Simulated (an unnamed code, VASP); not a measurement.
# SiC (SiC (10-10), 3 units): VASP beside the unnamed code, part 2 of 2

Wanted: the spread between two codes on one cell, functional and k mesh. The cell is taken from a series of runs on this material, whose earlier steps may have relaxed, scaled, displaced or heated it; both programs get it as it stands.

VASP 6.6.1 and the unnamed code.

So far: The structure; VASP: single point, r2SCAN.

### Step 3. The unnamed code: single point, r2SCAN

Level of this step: the unnamed code beside VASP: Kohn-Sham DFT, plane waves, r2SCAN (unnamed code).

The unnamed code runs on its default PAW (the set named soft_2) files.

The same cell, functional and mesh now go to the unnamed code, which takes its cutoff from its data sets.

File input.yaml:

```yaml
crystal:
  lattice:
    - [3.08, 0.0, 0.0]
    - [0.0, 5.05, 0.0]
    - [0.0, 0.0, 24.2238359019]
  atoms:
    - { symbol: Si, position: [0.0, 0.0234713965, 0.3821627753] }
    - { symbol: C, position: [0.0, 0.3640844962, 0.3758023698] }
    - { symbol: Si, position: [0.5, 0.4917990316, 0.4052077129] }
    - { symbol: C, position: [0.5, 0.8653647338, 0.4065570826] }
    - { symbol: Si, position: [0.5, 0.0029673148, 0.4828700241] }
    - { symbol: C, position: [0.5, 0.3773129962, 0.4822164768] }
    - { symbol: Si, position: [0.0, 0.5029673245, 0.5171299658] }
    - { symbol: C, position: [0.0, 0.8773130076, 0.51778353] }
    - { symbol: Si, position: [0.0, -0.0082009717, 0.5947922849] }
    - { symbol: C, position: [0.0, 0.3653647357, 0.5934429277] }
    - { symbol: Si, position: [0.5, 0.5234714263, 0.6178372162] }
    - { symbol: C, position: [0.5, 0.8640845085, 0.6241976339] }
kpoints:
  mp_grid: { grid: [8, 6, 1] }
hamiltonian:
  xc: r2scan
scf:
  occupations: { method: fixed }
  convergence: { dr2_threshold: 1.0e-09 }
efield:
  axis: 3
  dipole_correction: true
  ramp_position: 0.97
  ramp_width: 0.06
output:
  eigenvalues: true
  write_potential: true
  write_density: true
  volumetric_format: npy
```

Run with:

```console
> dft run input.yaml --threads 8 --pin off --max-ram 12288MiB --backend cpu --events-out ev --progress --plain --runs-dir out
```

Numbers of over 12 decimals in the logs are rounded to 6 here.

What it wrote:

```text
Engine: dft, aarch64-unknown-linux-gnu
Pseudopotentials: kind: paw
Pseudopotential: Si, paw, valence charge 4, recommended cutoff 500 eV (meta_gga), Si.paw
Pseudopotential: C, paw, valence charge 4, recommended cutoff 500 eV (meta_gga), C.paw
Functional definition: r2SCAN
  parameter k0 = 0.174
  parameter k1 = 0.065
  parameter a1 = 4.9479
  exchange = r2scan_x(k0 = k0, k1 = k1, a1 = a1)
  correlation = r2scan_c
Crystal: 12 atoms, lattice volume = 376.778 Å³
Basis set: ecut = 500 eV, 9633 PW (Γ), exchange–correlation on 96×160×720 points (64 copies of the dense FFT grid, shifted against one another)
Bands: 36, of which v1, the nominal top of the filled ones, is band 24 counted from 1 (23 counted from 0)
Symmetry: 2 space group operations
k-points: 20 of 48 (time reversal used)
Non-local potential: Si, projectors of the file, l = 0: 2, l = 1: 2, l = 2: 2
Non-local potential: C, projectors of the file, l = 0: 2, l = 1: 2, l = 2: 1
PAW form: soft (Blöchl's): semilocal exchange-correlation on the pseudo side does not see the compensation charge
PAW frozen core: Si, regenerated for the run's functional (the file was generated under x = pbe(κ = 0.804, μ = 0.219515), c = pbe(β = 0.066725))
PAW frozen core: C, regenerated for the run's functional (the file was generated under x = pbe(κ = 0.804, μ = 0.219515), c = pbe(β = 0.066725))
PAW one-centre angular grid: Si, 302 points (default); XC on 160 Gauss nodes
PAW one-centre angular grid: C, 302 points (default); XC on 239 of its mesh's 2573 points in the sphere
Initial density: superposition of atomic densities (neutral atoms: chi_scale 0, normalization atom), corrected by the library's trained network
Initial wavefunctions: pseudopotential atomic-orbital guess
Functional: x = r2scan, c = r2scan; τ floored in thin density (d = 2e-4 eV/Å³)
SCF iter   1: F=—  HF=-5342.716596 eV  |F-HF|=—  |Δ(HF+E_count)|=         —  Δρ=4.45e-3  dr2=8.56e-2  dr2_τ=1.15e0  ethr=1.77e-3  p=-0.000 e·Å  D=-5.17e-8 V/Å  ΔV_dip=0.00 eV  dr2_dipole=1.06e-7  V_vac-E_F(+/−)=5.34/5.34 eV  ⟨swp⟩=5.2  Hψ=3542  notcnv=0  defer=198
efield: sawtooth ramp at fractional position 0.9700 (set: `efield.ramp_position`, or a place that a band, a saddle search or an elastic batch's reference lends), width 0.0600; the density the first Hamiltonian is built on has a dipole p = -0.000 e·Å; the dipole correction subtracts the counter field D = -5.17e-8 V/Å, which shifts the + side's vacuum level by +0.00 eV against the − side's; the planar-averaged density in the ramp window peaks in size at 5.7e-6 e/Å³
preconditioner: auto → Resta (q_TF=auto, 1.935 Å⁻¹)  ε∞=2.3  [insulator: Δε(μ)=1.704 eV  Ē_g=11.775 eV  n_scr=36 (ndim 8)  ℏωp=13.3 eV  f_vac=0.599  ε∞_Penn≈2.3  vacuum switching on, ρ_ref=1.0e-2 e/Å³]
SCF iter   2: F=—  HF=-5342.968852 eV  |F-HF|=—  |Δ(HF+E_count)|=   2.52e-1  Δρ=3.17e-3  dr2=2.40e-2  dr2_τ=1.33e-3  ethr=1.78e-4  p=-0.000 e·Å  D=-7.04e-5 V/Å  ΔV_dip=0.00 eV  dr2_dipole=3.67e-7  V_vac-E_F(+/−)=5.44/5.44 eV  ⟨swp⟩=3.0  Hψ=1440  notcnv=0  defer=200  κ⁻¹=1.0e0(r=1)
SCF iter   3: F=—  HF=-5342.969077 eV  |F-HF|=—  |Δ(HF+E_count)|=   2.25e-4  Δρ=1.65e-3  dr2=6.39e-3  dr2_τ=2.61e-4  ethr=5.00e-5  p=0.000 e·Å  D=5.60e-5 V/Å  ΔV_dip=-0.00 eV  dr2_dipole=1.72e-7  V_vac-E_F(+/−)=5.48/5.48 eV  ⟨swp⟩=2.9  Hψ=1066  notcnv=0  defer=200  κ⁻¹=9.9e-3(r=2)
SCF iter   4: F=—  HF=-5342.969752 eV  |F-HF|=—  |Δ(HF+E_count)|=   6.76e-4  Δρ=7.49e-4  dr2=1.27e-3  dr2_τ=6.31e-5  ethr=1.33e-5  p=-0.000 e·Å  D=-5.81e-5 V/Å  ΔV_dip=0.00 eV  dr2_dipole=2.11e-7  V_vac-E_F(+/−)=5.52/5.52 eV  ⟨swp⟩=3.0  Hψ=998  notcnv=0  defer=200  κ⁻¹=2.6e-3(r=3)
SCF iter   5: F=—  HF=-5342.970055 eV  |F-HF|=—  |Δ(HF+E_count)|=   3.03e-4  Δρ=1.04e-4  dr2=3.12e-5  dr2_τ=9.10e-7  ethr=2.65e-6  p=0.000 e·Å  D=4.05e-5 V/Å  ΔV_dip=-0.00 eV  dr2_dipole=9.65e-8  V_vac-E_F(+/−)=5.54/5.54 eV  ⟨swp⟩=2.7  Hψ=1069  notcnv=0  defer=200  κ⁻¹=4.5e-5(r=4)
SCF iter   6: F=—  HF=-5342.970084 eV  |F-HF|=—  |Δ(HF+E_count)|=   2.94e-5  Δρ=3.46e-5  dr2=4.90e-6  dr2_τ=7.48e-8  ethr=6.51e-8  p=-0.000 e·Å  D=-6.07e-5 V/Å  ΔV_dip=0.00 eV  dr2_dipole=2.17e-7  V_vac-E_F(+/−)=5.54/5.54 eV  ⟨swp⟩=2.2  Hψ=1176  notcnv=0  defer=200  κ⁻¹=6.3e-6(r=5)
SCF iter   7: F=—  HF=-5342.970092 eV  |F-HF|=—  |Δ(HF+E_count)|=   7.56e-6  Δρ=1.69e-5  dr2=1.31e-6  dr2_τ=4.77e-8  ethr=1.02e-8  p=0.000 e·Å  D=4.40e-5 V/Å  ΔV_dip=-0.00 eV  dr2_dipole=1.18e-7  V_vac-E_F(+/−)=5.54/5.54 eV  ⟨swp⟩=2.5  Hψ=1112  notcnv=0  defer=172  κ⁻¹=2.2e-6(r=6)
SCF iter   8: F=—  HF=-5342.970073 eV  |F-HF|=—  |Δ(HF+E_count)|=   1.90e-5  Δρ=5.44e-6  dr2=1.54e-7  dr2_τ=8.21e-9  ethr=2.73e-9  p=-0.000 e·Å  D=-1.34e-5 V/Å  ΔV_dip=0.00 eV  dr2_dipole=1.07e-8  V_vac-E_F(+/−)=5.54/5.54 eV  ⟨swp⟩=2.7  Hψ=1336  notcnv=0  defer=149  κ⁻¹=3.7e-7(r=7)
SCF iter   9: F=—  HF=-5342.970073 eV  |F-HF|=—  |Δ(HF+E_count)|=   1.80e-7  Δρ=2.53e-6  dr2=2.68e-8  dr2_τ=8.48e-10  ethr=3.21e-10  p=0.000 e·Å  D=1.77e-6 V/Å  ΔV_dip=-0.00 eV  dr2_dipole=1.94e-10  V_vac-E_F(+/−)=5.55/5.55 eV  ⟨swp⟩=2.6  Hψ=1202  notcnv=0  defer=148  κ⁻¹=3.5e-8(r=8)
SCF iter  10: F=—  HF=-5342.970073 eV  |F-HF|=—  |Δ(HF+E_count)|=   4.67e-8  Δρ=8.05e-7  dr2=2.79e-9  dr2_τ=5.89e-11  ethr=5.58e-11  p=-0.000 e·Å  D=-9.23e-8 V/Å  ΔV_dip=0.00 eV  dr2_dipole=3.33e-14  V_vac-E_F(+/−)=5.55/5.55 eV  ⟨swp⟩=2.4  Hψ=1035  notcnv=0  defer=149  κ⁻¹=5.6e-7(r=8)
iter 11 met the thresholds in force, and the SCF goes on: an eigenvalue changes by 2.14 meV, over its tolerance of 1.04 meV (output.eigenvalues, Limitations)
SCF iter  11: F=-5342.970073 eV  HF=-5342.970073 eV  |F-HF|=6.93e-10  |Δ(HF+E_count)|=   5.82e-9  Δρ=3.25e-7  dr2=3.94e-10  dr2_τ=9.84e-12  ethr=2.08e-12  p=-0.000 e·Å  D=-1.48e-7 V/Å  ΔV_dip=0.00 eV  dr2_dipole=4.70e-14  V_vac-E_F(+/−)=5.55/5.55 eV  ⟨swp⟩=20.4  Hψ=5028  notcnv=0  κ⁻¹=1.6e-7(r=8)
SCF iter  12: F=-5342.970073 eV  HF=-5342.970073 eV  |F-HF|=3.64e-11  |Δ(HF+E_count)|=  7.28e-10  Δρ=9.39e-8  dr2=2.98e-11  dr2_τ=1.17e-12  ethr=1.00e-12  p=-0.000 e·Å  D=-1.23e-7 V/Å  ΔV_dip=0.00 eV  dr2_dipole=3.27e-15  V_vac-E_F(+/−)=5.55/5.55 eV  ⟨swp⟩=3.5  Hψ=2279  notcnv=0
SCF 1 converged in 12 iterations: F = -5342.970073 eV  dr2 = 2.98e-11
  greatest PAW one-centre occupation: 0.672 electrons in one spin orbital (limit 2), on the C atom at site 1 (counted from 0), in its partial waves of l = 0
WARN: The output density's exchange-correlation potential varies sharply where the density is thin. Do not read a vacuum level from v_tot or v_xc, or from such a field of the output density. On a cell that repeats whose density bears no net charge and no dipole along the vacuum's axis use v_es (v_loc + v_h of the components); under efield.dipole_correction with no amplitude use v_es + v_field, which holds any externa [...]
SCF converged after 12 iterations
Stability not checked: this state was not tested for a lower state beside it, because the mixer in use, unlike msr1, does not test its closes by its own steps (another_mixer; see scf.mixing.algorithm and scf.lower_state_search)
an eigenvalue changed by more than its tolerance at an iteration that met the thresholds in force, so the SCF went on 1 time: the last check found none over its tolerance
Free energy (F): -5342.970073 eV
Harris-Foulkes:  -5342.970073 eV  (|F-HF|=3.64e-11)
Internal energy: -5342.970073 eV  (E = F + TS)
E sigma→0 (E₀):  -5342.970073 eV
Fermi energy:    -0.534008 eV
Dipole field:    D = -0.000000 V/Å  (p = -0.000000 e·Å, saw-weighted, corrected)
Work function:   Φ+ = 5.5455 eV   Φ− = 5.5455 eV
Levels:          The Fermi level and band energies are counted from a zero that moves with the ramp; work functions are not
--- Per-component energies (eV) ---
  E_band       = -329.369179
  E_kinetic    = 810.026437
  E_local      = -25949.851609  (includes V_loc(G=0)·N_el)
  E_nonlocal   = 305.342235
  E_hartree    = 12616.452076
  E_xc         = -604.412896
  E_vxc        = -707.492470  (∫ρ·V_xc dr)
  E_paw        = -3721.512156  (= ΣΔE_a)
  E_vpaw       = -54.413182  (= ΣTr[D̂ρ^β])
  E_aug_tail   = 0.000051  (compensation charges beyond the density's cutoff)
  E_vtau       = 34.114713  (kinetic-family band-sum trace: ∫τ·v_τ [+ j·A + Jᵃ·Aᵃ] dr)
  E_efield     = 0.000000  (sawtooth field / dipole correction)
  E_vefield    = 0.000000  (∫n·V_field dr)
  E_ewald      = 11201.593029
  E_core_change = -0.607240  (= ΣΔE_core)
  E_smearing   = -0.000000  (= −TS)
  E_closure    = 0.000000  (closes the sum)
  Σ components = -5342.970073   (vs F -5342.970073, Δ=0.00e0)
--- Band table (eV; the first three rows and the last of 20) ---
  k-point 0: bands = [... 20 lower, -1.3775, -1.2965, -0.9997, -0.5560, 2.1536, 2.4085, 2.9104, 3.5469, ... 8 higher]
  k-point 1: bands = [... 20 lower, -1.8104, -1.4117, -1.1403, -0.6888, 2.1225, 2.4296, 2.8338, 3.3138, ... 8 higher]
  k-point 2: bands = [... 20 lower, -2.0794, -1.4903, -1.4670, -0.8829, 1.9862, 2.2227, 3.0691, 3.2294, ... 8 higher]
  k-point 19: bands = [... 20 lower, -2.8596, -2.8596, -1.0336, -1.0336, 1.1214, 1.1214, 3.5332, 3.5332, ... 8 higher]
```

It took 11 s on 8 threads of Arm Neoverse V2, shared host; peak memory 1.7 GiB.

The column dr2 measures how far the density is from self-consistency, as an energy; F and HF (Harris–Foulkes) agree once it is small.

### Step 4. Comparison

Known differences besides the potentials themselves: VASP keeps PBE cores, the unnamed code makes them for the functional; fixed occupations in the unnamed code, narrow Gaussian smearing in VASP; the cutoff is 500 eV in the unnamed code and 580 eV in VASP. Total energies have different zeros and are not compared.

Both answers:

```tsv
quantity	unnamed code	VASP	difference
gap on the k mesh (eV)	1.655	1.640	+0.015
```

A gap on the mesh is an upper bound, since the band edges may lie between its points. VASP's last cycles still show a density residual of 5e-03, so its state may not be settled. Where the cell holds vacuum, a pressure given here is an average over it and none of the material.

### Step 5. What came out

```
difference in gap on the k mesh (single point, r2SCAN) : 0.015 eV
```

In words: The difference in gap on the k mesh is 0.015 eV (single point, r2SCAN), within the 0.08 eV picked in this series as the mark of a large difference. How closely two codes agree says nothing of how well the functional describes the real material.

[Lines on the potential files, build, host, timing and source positions are cut from VASP's logs without a mark.]

[Logs are printed without paths, hosts, clocks, repeated set-up lines and the standing remarks that a program may print on its own settings, such as how far it seeks lower states.]

[Hosts, paths, dates, database ids (printed as entryN), source tags and the programs' standing remarks are cut or masked in the printed files.]

[VASP runs that did not converge can be left out without a line of their own.]
